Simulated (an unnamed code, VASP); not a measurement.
# HfO2 in two plane-wave programs

One calculation is typed for both programs; each brings its own data sets. How far apart do they land? The structure shown is the end of the unnamed-code relaxation below.

Main program and level: unnamed code; plane waves, with VASP 6.6.1 beside it; PBE.

## (1) Starting point

The cell holds 3 atoms: 1 Hf and 2 O. Cell: a = 3.187 Å, b = 3.236 Å, c = 28.308 Å, α = 90.0°, β = 90.0°, γ = 119.5°. Vacuum lies along c.

## (2) the unnamed code: relaxation, PBE

The unnamed code runs on its PAW soft_1 files.

This run makes the geometry at which the two programs are then compared.

Contents of input.yaml:

```yaml
crystal:
  lattice:
    - [3.1873356129, 0.0, 0.0]
    - [-1.5936678064, 2.816646542, 0.0]
    - [0.0, 0.0, 28.308]
  atoms:
    - { symbol: Hf, position: [0.0, 0.0, 0.3532570298] }
    - { symbol: O, position: [0.3328421566, 0.6656843133, 0.3877943207] }
    - { symbol: O, position: [0.6671578434, 0.3343156867, 0.3187197389] }
  periodic: [true, true, false]
kpoints:
  mp_grid: { grid: [9, 9, 1] }
hamiltonian:
  xc: pbe
  pseudopotentials: { kind: paw, paw: { folder: soft_1 } }
scf:
  occupations: { method: fixed }
output:
  forces: true
  stress: true
  eigenvalues: true
relax:
  adjacent_minimum: "off"
  f_tol: 0.001
  max_steps: 60
```

The run is started by

```sh
dft run input.yaml --threads 4 --pin off --max-ram 16384MiB --backend cpu --events-out ev --progress --plain --runs-dir out
```

Numbers of over 12 decimals in the logs are rounded to 6 here.

Log:

```text
Warning: output.stress: scf.convergence.dr2_threshold = 1e-9 eV (the default of a walk held to its f_tol) is looser than the 3e-10 eV advised for a printed stress (1e-10 eV for each atom of the cell: 3). What an SCF threshold leaves in a stress goes as its square root, and in the free energy as the threshold itself, and one threshold admits the most on a small cell: [figures from the program's tests cut] Every solve  [...]
Engine: dft, aarch64-unknown-linux-gnu
Pseudopotentials: kind: paw
Pseudopotential: Hf, paw, valence charge 26, recommended cutoff 420 eV (normal), soft_1/Hf.paw
Pseudopotential: O, paw, valence charge 6, recommended cutoff 420 eV (normal), soft_1/O.paw
Functional definition: PBE
  parameter kappa = 0.804
  parameter beta = 0.066725
  exchange = pbe_x(kappa = kappa, mu = beta*pi^2/3)
  correlation = pbe_c(beta = beta)
Crystal: 3 atoms, lattice volume = 254.138 Å³
Basis set: ecut = 420 eV, 5043 PW (Γ), exchange–correlation on 48×48×384 points (8 copies of the dense FFT grid, shifted against one another)
Bands: 23, of which v1, the nominal top of the filled ones, is band 19 counted from 1 (18 counted from 0)
Symmetry: 4 space group operations
Space group: C2/m (ITA 12), of the structure as read, at distance tolerance 6.3e-5 Å
k-points: 25 of 81
Non-local potential: Hf, projectors of the file, l = 0: 3, l = 1: 2, l = 2: 2, l = 3: 3
Non-local potential: O, projectors of the file, l = 0: 2, l = 1: 2, l = 2: 1
PAW form: soft (Blöchl's): semilocal exchange-correlation on the pseudo side does not see the compensation charge
PAW one-centre angular grid: Hf, 590 points (default); XC on 64 Gauss nodes
PAW one-centre angular grid: O, 110 points (default); XC on 64 Gauss nodes
Initial density: superposition of atomic densities (neutral atoms: chi_scale 0, normalization atom)
Initial wavefunctions: pseudopotential atomic-orbital guess
Functional: x = pbe(κ = 0.804, μ = 0.219515), c = pbe(β = 0.066725)
SCF iter   1: F=—  HF=-16865.840213 eV  |F-HF|=—  |Δ(HF+E_count)|=         —  Δρ=7.37e-2  dr2=1.46e1  ethr=3.10e-3  ⟨swp⟩=6.4  Hψ=3005  notcnv=0  defer=43
preconditioner: auto → none  [insulator: Δε(μ)=7.596 eV  Ē_g=18.066 eV  n_scr=16 (ndim 8)  ℏωp=14.0 eV  f_vac=0.810  ε∞_Penn≈1.6]
SCF iter   2: F=—  HF=-16863.580378 eV  |F-HF|=—  |Δ(HF+E_count)|=    2.26e0  Δρ=6.38e-2  dr2=7.56e0  ethr=3.10e-3  ⟨swp⟩=5.0  Hψ=2048  notcnv=0  defer=41
SCF iter   3: F=—  HF=-16861.851851 eV  |F-HF|=—  |Δ(HF+E_count)|=    1.73e0  Δρ=1.10e-2  dr2=2.51e-1  ethr=3.10e-3  ⟨swp⟩=4.6  Hψ=1860  notcnv=0  defer=48
SCF iter   4: F=—  HF=-16861.828041 eV  |F-HF|=—  |Δ(HF+E_count)|=   2.38e-2  Δρ=3.74e-3  dr2=2.82e-2  ethr=6.59e-4  ⟨swp⟩=3.9  Hψ=1413  notcnv=0  defer=50
SCF iter   5: F=—  HF=-16861.822231 eV  |F-HF|=—  |Δ(HF+E_count)|=   5.81e-3  Δρ=9.11e-4  dr2=2.81e-3  ethr=7.42e-5  ⟨swp⟩=3.2  Hψ=1386  notcnv=0  defer=50
SCF iter   6: F=—  HF=-16861.821572 eV  |F-HF|=—  |Δ(HF+E_count)|=   6.59e-4  Δρ=2.03e-4  dr2=5.81e-5  ethr=7.40e-6  ⟨swp⟩=3.1  Hψ=1277  notcnv=0  defer=50
SCF iter   7: F=—  HF=-16861.821584 eV  |F-HF|=—  |Δ(HF+E_count)|=   1.15e-5  Δρ=7.81e-5  dr2=9.39e-6  ethr=1.53e-7  ⟨swp⟩=4.1  Hψ=1624  notcnv=0  defer=50
SCF iter   8: F=—  HF=-16861.821590 eV  |F-HF|=—  |Δ(HF+E_count)|=   6.57e-6  Δρ=2.08e-5  dr2=1.18e-6  ethr=2.47e-8  ⟨swp⟩=2.8  Hψ=1163  notcnv=0  defer=50
iter 9 did not close the SCF: its close was put off until two iterations running show no level that it waits for move by more than its bar (scf_convergence_deferred on its scf_iter line)
SCF iter   9: F=-16861.821590 eV  HF=-16861.821590 eV  |F-HF|=3.34e-9  |Δ(HF+E_count)|=   4.81e-7  Δρ=2.26e-6  dr2=4.83e-9  ethr=2.63e-10  ⟨swp⟩=18.0  Hψ=6029  notcnv=0
iter 10 did not close the SCF: its close was put off until two iterations running show no level that it waits for move by more than its bar (scf_convergence_deferred on its scf_iter line)
SCF iter  10: F=-16861.821590 eV  HF=-16861.821590 eV  |F-HF|=6.91e-11  |Δ(HF+E_count)|=   1.07e-9  Δρ=2.25e-7  dr2=6.49e-11  ethr=1.27e-11  ⟨swp⟩=3.5  Hψ=2448  notcnv=0
SCF iter  11: F=-16861.821590 eV  HF=-16861.821590 eV  |F-HF|=1.46e-11  |Δ(HF+E_count)|=  3.64e-11  Δρ=2.91e-8  dr2=2.34e-12  ethr=1.00e-12  ⟨swp⟩=2.6  Hψ=1843  notcnv=0
SCF 1 converged in 11 iterations: F = -16861.821590 eV  dr2 = 2.34e-12
  greatest PAW one-centre occupation: 0.999 electrons in one spin orbital (limit 2), on the Hf atom at site 0 (counted from 0), in its partial waves of l = 0
relax step   1: F+E_penalty+E_count = -16861.82158964 eV  Δ(F+E_penalty+E_count) = +0.000e0 eV  max|allowed force component| = 1.381e-1 eV/Å  Δτ_max = 0.0000 Å  (11 SCF iters, dr2 threshold 1.00e-7 eV, accepted)
[...]
relax step   2: F+E_penalty+E_count = -16861.82267941 eV  Δ(F+E_penalty+E_count) = -1.090e-3 eV  max|allowed force component| = 4.693e-2 eV/Å  Δτ_max = 0.0107 Å  (5 SCF iters, dr2 threshold 1.19e-6 eV, accepted)
[...]
relax step   3: F+E_penalty+E_count = -16861.82280877 eV  Δ(F+E_penalty+E_count) = -1.294e-4 eV  max|allowed force component| = 7.235e-3 eV/Å  Δτ_max = 0.0026 Å  (4 SCF iters, dr2 threshold 1.38e-7 eV, accepted)
[...]
relax step   4: F+E_penalty+E_count = -16861.82281132 eV  Δ(F+E_penalty+E_count) = -2.550e-6 eV  max|allowed force component| = 3.445e-3 eV/Å  Δτ_max = 0.0007 Å  (5 SCF iters, dr2 threshold 3.27e-9 eV, accepted)
[...]
relax step   5: F+E_penalty+E_count = -16861.82281244 eV  Δ(F+E_penalty+E_count) = -1.121e-6 eV  max|allowed force component| = 1.691e-5 eV/Å  Δτ_max = 0.0003 Å  (4 SCF iters, accepted)
SCF converged after 4 iterations
Free energy (F): -16861.822812 eV
Harris-Foulkes:  -16861.822812 eV  (|F-HF|=3.93e-10)
Internal energy: -16861.822812 eV  (E = F + TS)
E sigma→0 (E₀):  -16861.822812 eV
Fermi energy:    -7.948240 eV
--- Per-component energies (eV) ---
  E_band       = -818.939262
  E_kinetic    = 741.865601
  E_local      = -98026.560243  (includes V_loc(G=0)·N_el)
  E_nonlocal   = 169.034563
  E_hartree    = 48442.408834
  E_xc         = -409.267651
  E_vxc        = -436.869470  (∫ρ·V_xc dr)
  E_paw        = -8025.899805  (= ΣΔE_a)
  E_vpaw       = -151.230814  (= ΣTr[D̂ρ^β])
  E_aug_tail   = 0.001496  (compensation charges beyond the density's cutoff)
  E_ewald      = 40246.594393
  E_smearing   = -0.000000  (= −TS)
  E_closure    = 0.000000  (closes the sum)
  Σ components = -16861.822812   (vs F -16861.822812, Δ=0.00e0)
--- Forces (eV/Å), atoms counted from 1 ---
  atom   1  Hf     0.00000000     0.00000000     0.00000000
  atom   2  O     -0.00000000    -0.00001691    -0.00000603
  atom   3  O      0.00000000     0.00001691     0.00000603
  max |Σ_I F_I| component: 1.26e-29 eV/Å
--- 2D stress c σ (N/m, compression-positive) ---
        3.422869      -0.000000       0.000000
       -0.000000       0.734736       0.000000
        0.000000       0.000000       0.000000
  P = ½ c Tr σ = 2.0788 N/m
--- Band table (eV; the first three rows and the last of 25) ---
  k-point 0: bands = [... 15 lower, -11.2334, -8.5325, -8.1728, -8.0916, -2.8433, -2.6337, -2.2643, -0.5307]
  k-point 1: bands = [... 15 lower, -11.0887, -8.7107, -8.3282, -8.2578, -2.8203, -2.3554, -1.9440, -0.4474]
  k-point 2: bands = [... 15 lower, -10.7762, -9.5173, -8.5874, -8.0643, -2.8979, -1.7200, -1.4928, -0.2298]
  k-point 24: bands = [... 15 lower, -10.3568, -9.4527, -9.1898, -8.0981, -2.4092, -2.1398, -0.8686, 1.2865]
--- Relaxed structure (5 steps of the walk, 5 accepted, 0 SCFs on fresh bases) ---
  F+E_penalty+E_count = -16861.82281244 eV   max|allowed force component| = 1.691e-5 eV/Å
  cell:  # Å, volume = 254.1378 Å³
    - [3.1873356129, -2.8290156334641225e-11, 0.0]
    - [-1.593667806425, 2.816647, 0.0]
    - [0.0, 0.0, 28.308]
  atoms:
    - { symbol: Hf, position: [0, 0, 0.3532570298] }
    - { symbol: O, position: [0.332289, 0.664577, 0.388068] }
    - { symbol: O, position: [0.667711, 0.335423, 0.318446] }
```

Elapsed: 15 s, on 4 threads of Arm Neoverse V1, shared host; peak memory 0.59 GiB.

The column dr2 measures how far the density is from self-consistency, as an energy; F and HF (Harris–Foulkes) agree once it is small.

## (3) VASP: single point, PBE, pair 1

The same cell, functional and mesh now go to VASP, with its own data sets.

Lines of VASP's logs that name or quote its potential files are left out.

Contents of INCAR:

```
SYSTEM = HfO2
PREC = Accurate
ENCUT = 520
EDIFF = 1E-06
NELM = 120
ISMEAR = 0
SIGMA = 0.01
LREAL = .FALSE.
ALGO = Normal
GGA = PE
NBANDS = 17
LASPH = .TRUE.
LORBIT = 11
LWAVE = .FALSE.
LCHARG = .FALSE.
ISIF = 2
LDIPOL = .TRUE.
IDIPOL = 3
DIPOL = 0.5 0.5 0.353
LVHAR = .TRUE.
GGA_COMPAT = .FALSE.
EFERMI = MIDGAP
NELMDL = -8
KPAR = 2
```

Contents of POSCAR:

```
HfO2
1.0
    3.1873356129      0.0000000000      0.0000000000
   -1.5936678064      2.8166465420      0.0000000000
    0.0000000000      0.0000000000     28.3080000000
Hf O
1 2
Direct
    0.0000000000      0.0000000000      0.3532570298
    0.3322885153      0.6645770306      0.3880682507
    0.6677114847      0.3354229694      0.3184458089
```

Contents of KPOINTS:

```
Automatic mesh
0
Gamma
9 9 1
0 0 0
```

The projector-augmented-wave data sets are Hf_pv and O (PBE family, release 64).

The run is started by

```sh
mpirun -np 2 vasp_std
```

Log:

```text
[banner, memory and clock lines left out]
running    2 mpi-ranks, on    1 nodes
 distrk:  each k-point on    1 cores,    2 groups
 distr:  one band on    1 cores,    1 groups

 POSCAR found type information on POSCAR HfO
 POSCAR found :  2 types and       3 ions
 LDA part: xc-table for (Slater+PW92), standard interpolation
 POSCAR, INCAR and KPOINTS ok, starting setup
 FFT: planning ... GRIDC
 FFT: planning ... GRID_SOFT
 FFT: planning ... GRID
 WAVECAR not read
 entering main loop
       N       E                     dE             d eps       ncg     rms          rms(c)
DAV:   1     0.149096450700E+03    0.14910E+03   -0.10184E+04  1058   0.951E+02
DAV:   2    -0.129625888378E+02   -0.16206E+03   -0.15523E+03  1156   0.218E+02
DAV:   3    -0.349187473268E+02   -0.21956E+02   -0.21896E+02  1013   0.835E+01
DAV:   4    -0.352888578877E+02   -0.37011E+00   -0.36924E+00  1278   0.122E+01
DAV:   5    -0.352931884741E+02   -0.43306E-02   -0.43271E-02  1132   0.127E+00
DAV:   6    -0.352933045801E+02   -0.11611E-03   -0.11609E-03  1237   0.202E-01
DAV:   7    -0.352933086017E+02   -0.40216E-05   -0.40215E-05  1148   0.354E-02
DAV:   8    -0.352933087555E+02   -0.15378E-06   -0.15380E-06  1250   0.710E-03    0.565E+01
DAV:   9    -0.300306171158E+02    0.52627E+01   -0.29729E+01   957   0.348E+01    0.483E+01
DAV:  10    -0.298934623713E+02    0.13715E+00   -0.21652E+00  1031   0.112E+01    0.200E+01
DAV:  11    -0.298304347608E+02    0.63028E-01   -0.39972E-01  1275   0.400E+00    0.247E+00
DAV:  12    -0.298239370725E+02    0.64977E-02   -0.24043E-02  1173   0.130E+00    0.215E+00
DAV:  13    -0.298228393356E+02    0.10977E-02   -0.36836E-03  1298   0.421E-01    0.531E-01
DAV:  14    -0.298230174634E+02   -0.17813E-03   -0.52533E-04  1043   0.167E-01    0.314E-01
[...]
DAV:  19    -0.298235572819E+02   -0.17982E-03   -0.89503E-06  1257   0.114E-02    0.465E-03
DAV:  20    -0.298236934283E+02   -0.13615E-03   -0.11883E-05  1118   0.108E-02    0.677E-03
DAV:  21    -0.298237445645E+02   -0.51136E-04   -0.27463E-06  1084   0.530E-03    0.155E-03
DAV:  22    -0.298237575531E+02   -0.12989E-04   -0.24659E-07  1082   0.210E-03    0.864E-04
DAV:  23    -0.298237709841E+02   -0.13431E-04   -0.36319E-07   875   0.200E-03    0.569E-04
DAV:  24    -0.298237742432E+02   -0.32591E-05   -0.10828E-07   969   0.106E-03    0.353E-04
DAV:  25    -0.298237756829E+02   -0.14396E-05   -0.98851E-09  1019   0.492E-04    0.208E-04
DAV:  26    -0.298237761201E+02   -0.43726E-06   -0.28195E-09   821   0.275E-04
   1 F= -.29823776E+02 E0= -.29823776E+02  d E =0.000000E+00
```

OUTCAR, selected parts (step 3):

```text
ion  position               nearest neighbor table
   1  0.000  0.000  0.353-   3 2.10   2 2.10   3 2.10   2 2.10   3 2.12   2 2.12
   2  0.332  0.665  0.388-   1 2.10   1 2.10   1 2.12
   3  0.668  0.335  0.318-   1 2.10   1 2.10   1 2.12

  LATTYP: Found a base centered orthorhombic cell.
 ALAT       =     3.1873356129
 B/A-ratio  =     1.7673987832
 C/A-ratio  =     8.8813992118

 Subroutine GETGRP returns: Found  4 space group operations
 (whereof  2 operations were pure point group operations)

The static configuration has the point symmetry C_1h.
 The point group associated with its full space group is C_2h.

 Found     25 irreducible k-points:

   k-points           NKPTS =     25   k-points in BZ     NKDIM =     25   number of bands    NBANDS=     17

   dimension x,y,z NGX =    24 NGY =   24 NGZ =  216
   dimension x,y,z NGXF=    48 NGYF=   48 NGZF=  432

   ENCUT  =  520.0 eV  38.22 Ry    6.18 a.u.   5.93  6.02 52.63*2*pi/ulx,y,z

   NELECT =      22.0000    total number of electrons

 k-points in reciprocal lattice and weights: Automatic mesh
   0.00000000  0.00000000  0.00000000       0.012
   0.11111111  0.00000000  0.00000000       0.049
   0.22222222 -0.00000000  0.00000000       0.049
   0.33333333 -0.00000000  0.00000000       0.049
   0.44444444 -0.00000000  0.00000000       0.049
   0.00000000  0.11111111  0.00000000       0.025
   0.11111111  0.11111111  0.00000000       0.049
   0.22222222  0.11111111  0.00000000       0.049
   0.33333333  0.11111111  0.00000000       0.049
[...]
0.00000000  0.44444444  0.00000000       0.025
   0.11111111  0.44444444  0.00000000       0.025

 dipolmoment           0.000000      0.000000      0.000002 electrons x Angstroem

 average (electrostatic) potential at core
       1 -47.0823       2 -79.6113       3 -79.6113

 E-fermi :  -4.1299

 k-point     1 :       0.0000    0.0000    0.0000
  band No.  band energies     occupation
    ...
      7      -9.9947      2.00000
      8      -9.7922      2.00000
      9      -7.1763      2.00000
     10      -6.8224      2.00000
     11      -6.7416      2.00000
     12      -1.4580      0.00000
     13      -1.2512      0.00000
     14      -0.8419      0.00000
     15       0.9087      0.00000
     16       0.9188      0.00000
    ...

 k-point     2 :       0.1111    0.0000    0.0000
  band No.  band energies     occupation
    ...
      7      -9.9124      2.00000
      8      -9.6434      2.00000
      9      -7.2860      2.00000
     10      -6.9934      2.00000
     11      -6.9448      2.00000
     12      -1.3869      0.00000
     13      -1.0876      0.00000
     14      -0.4779      0.00000
     15       0.9974      0.00000
     16       1.0435      0.00000
    ...

 k-point     3 :       0.2222   -0.0000    0.0000
  band No.  band energies     occupation
    ...
      7      -9.5678      2.00000
      8      -9.3368      2.00000
      9      -8.1028      2.00000
     10      -7.3112      2.00000
     11      -6.6533      2.00000
     12      -1.4964      0.00000
     13      -0.4253      0.00000
     14      -0.0545      0.00000
     15       1.2599      0.00000
     16       1.5960      0.00000
    ...

  Total        1.1469059     -0.3716468     -0.4663260     -0.0000000      0.0131585      0.0000000
  in kB        7.2305120     -2.3429966     -2.9398887     -0.0000000      0.0829557      0.0000000
  external PRESSURE =       0.6492089 kB  Pullay stress =       0.0000000 kB

  energy-cutoff  :      520.00
  volume of cell :      254.14
      direct lattice vectors                 reciprocal lattice vectors
     3.187335613  0.000000000  0.000000000     0.313741671  0.177516061  0.000000000
    -1.593667806  2.816646542  0.000000000     0.000000000  0.355032122  0.000000000
     0.000000000  0.000000000 28.308000000     0.000000000  0.000000000  0.035325703

 POSITION                                       TOTAL-FORCE (eV/Angst)
 -----------------------------------------------------------------------------------
      0.00000      0.00000     10.00000         0.000000      0.000000      0.000000
      0.00000      1.87188     10.98544         0.000000      0.006917     -0.213070
      1.59367      0.94477      9.01456        -0.000000     -0.006917      0.213070
 -----------------------------------------------------------------------------------
    total drift:                               -0.000000      0.000002     -0.000048

  FREE ENERGIE OF THE ION-ELECTRON SYSTEM (eV)
  ---------------------------------------------------
  free  energy   TOTEN  =       -29.8237761201 eV

  energy  without entropy=      -29.8237761201  energy(sigma->0) =      -29.82377612

 vacuum level on the upper side and lower side of the slab         1.442         1.442

 total charge
# of ion       s       p       d       tot
------------------------------------------
    1        0.317   6.671   1.497   8.485
    2        1.565   3.504   0.000   5.069
    3        1.565   3.504   0.000   5.069
--------------------------------------------------
tot          3.447  13.679   1.497  18.623

[... 3 further parts left out ...]
```

The run ends at a pressure of 0.06 GPa, with forces up to 0.21 eV/Å.

## (4) Comparison

Known differences besides the potentials themselves: fixed occupations in the unnamed code, narrow Gaussian smearing in VASP; the unnamed code cuts the interaction across the vacuum, VASP repeats the sheet with a dipole correction (LDIPOL); the data sets hold 38 valence electrons in the unnamed code (on its PAW soft_1 files) and 22 in VASP; the cutoff is 420 eV in the unnamed code and 520 eV in VASP. Total energies have different zeros and are not compared.

Compared:

```
              quantity  unnamed  VASP  difference
gap on the k mesh (eV)   4.849  4.856      -0.007
```

Forces (eV/Å; atoms numbered as in POSCAR):

| atom | unnamed code x, y, z | VASP x, y, z |
| --- | --- | --- |
| Hf1 | 0.000, 0.000, 0.000 | 0.000, 0.000, 0.000 |
| O2 | 0.000, 0.000, 0.000 | 0.000, 0.007, -0.213 |
| O3 | 0.000, 0.000, 0.000 | 0.000, -0.007, 0.213 |

The forces differ by 100 meV/Å r.m.s., where the r.m.s. force is 0.000 eV/Å in the unnamed code and 0.100 eV/Å in VASP: the atoms lie near their places of rest in the unnamed code, so a percentage would say little (all taken over all components). A gap on the mesh is an upper bound, since the band edges may lie between its points; neither run holds spin-orbit coupling, which can move the band edges of a compound of Hf. Where the cell holds vacuum, a pressure given here is an average over it and none of the material.

## (5) the unnamed code: relaxation, PBE

This run makes the geometry at which the two programs are then compared.

The structure compared here is the end of the unnamed-code relaxation.

input.yaml, the sections that differ from step 2:

```yaml
crystal:
  lattice:
    - [3.2523832784, 0.0, 0.0]
    - [-1.6261916392, 2.7603136111, 0.0]
    - [0.0, 0.0, 28.308]
  atoms:
    - { symbol: Hf, position: [0.0, 0.0, 0.3532570298] }
    - { symbol: O, position: [0.3338503478, 0.6677006955, 0.3877943463] }
    - { symbol: O, position: [0.6661496522, 0.3322993045, 0.3187197133] }
  periodic: [true, true, false]
# kpoints, hamiltonian, scf, output, relax: as in step 2
```

The run is started by

```sh
dft run input.yaml --threads 4 --pin off --max-ram 16384MiB --backend cpu --events-out ev --progress --plain --runs-dir out
```

Log:

```text
[...]
Crystal: 3 atoms, lattice volume = 254.138 Å³
Basis set: ecut = 420 eV, 5031 PW (Γ), exchange–correlation on 48×48×384 points (8 copies of the dense FFT grid, shifted against one another)
Bands: 23, of which v1, the nominal top of the filled ones, is band 19 counted from 1 (18 counted from 0)
Symmetry: 4 space group operations
[...]
--- Relaxed structure (5 steps of the walk, 5 accepted, 0 SCFs on fresh bases) ---
  F+E_penalty+E_count = -16861.82302693 eV   max|allowed force component| = 2.784e-5 eV/Å
  cell:  # Å, volume = 254.1378 Å³
    - [3.2523832784, 0.0, 0.0]
    - [-1.6261916392, 2.7603136111, 0.0]
    - [0.0, 0.0, 28.308]
  atoms:
    - { symbol: Hf, position: [0, 0, 0.353257] }
    - { symbol: O, position: [0.334479, 0.668959, 0.388068] }
    - { symbol: O, position: [0.665521, 0.331041, 0.318446] }
[key lines of the parts left out:]
SCF converged after 4 iterations
Free energy (F): -16861.823027 eV
Fermi energy:    -7.944561 eV
P = ½ c Tr σ = 2.0770 N/m
```

Elapsed: 14 s, on 4 threads of Arm Neoverse V1, shared host; peak memory 0.59 GiB.

(Continued in part 2 of 2.)

[Lines on the potential files, build, host, timing and source positions are cut from VASP's logs without a mark.]

[Logs are printed without paths, hosts, clocks, repeated set-up lines and the standing remarks that a program may print on its own settings, such as how far it seeks lower states.]

[Hosts, paths, dates, database ids (printed as entryN), source tags and the programs' standing remarks are cut or masked in the printed files.]

[VASP runs that did not converge can be left out without a line of their own.]
